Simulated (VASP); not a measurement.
Input for VASP

POSCAR:
```
Sn
1.0
  0.0000000000   3.2823281959   3.2823281959
  3.2823281959   0.0000000000   3.2823281959
  3.2823281959   3.2823281959   0.0000000000
Sn
2
Cartesian
  0.0000000000   0.0000000000   0.0000000000
  1.6411640979   1.6411640979   1.6411640979
```

**INCAR**
```
SYSTEM = Sn
PREC = Accurate
ENCUT = 480
EDIFF = 1E-7
NELM = 100
ALGO = Normal
LREAL = .FALSE.
LASPH = .TRUE.
ISMEAR = 1
SIGMA = 0.1
METAGGA = R2SCAN
LMIXTAU = .TRUE.
LMAXMIX = 4
LWAVE = .FALSE.
LCHARG = .FALSE.
ISIF = 2
```

**KPOINTS**
```
Automatic
0
gamma
 10 10 10
```

POTCAR, in this order: Sn_d (PBE.64 set). Program: vasp_std.

Problem. Translate this r2SCAN calculation to the unnamed code.

Solution. One equivalent input (not run):
Unnamed-code input:
```yaml
crystal:
  lattice:
    - [0.0000000, 3.2823282, 3.2823282]
    - [3.2823282, 0.0000000, 3.2823282]
    - [3.2823282, 3.2823282, 0.0000000]
  atoms:
    - { symbol: Sn, position: [0.0000000, 0.0000000, 0.0000000] }
    - { symbol: Sn, position: [0.2500000, 0.2500000, 0.2500000] }
kpoints:
  mp_grid: { grid: [10, 10, 10] }
hamiltonian:
  xc: r2scan
  pseudopotentials: { kind: paw }
scf:
  occupations: { method: methfessel_paxton, width: 0.1 }
  max_iter: 100
output: { forces: true, stress: true, eigenvalues: true }
```
Limits of the translation: each code has its own PAW files, so the cut-off isn't converted (ENCUT is set for VASP's; basis.ecutwfc is left out, and the unnamed code then takes the one that its files recommend); the unnamed code stops its SCF on the density residual and VASP on the energy change (EDIFF).

The compound is Sn in the diamond structure, grey tin, stable below 13 °C. It was relaxed first.
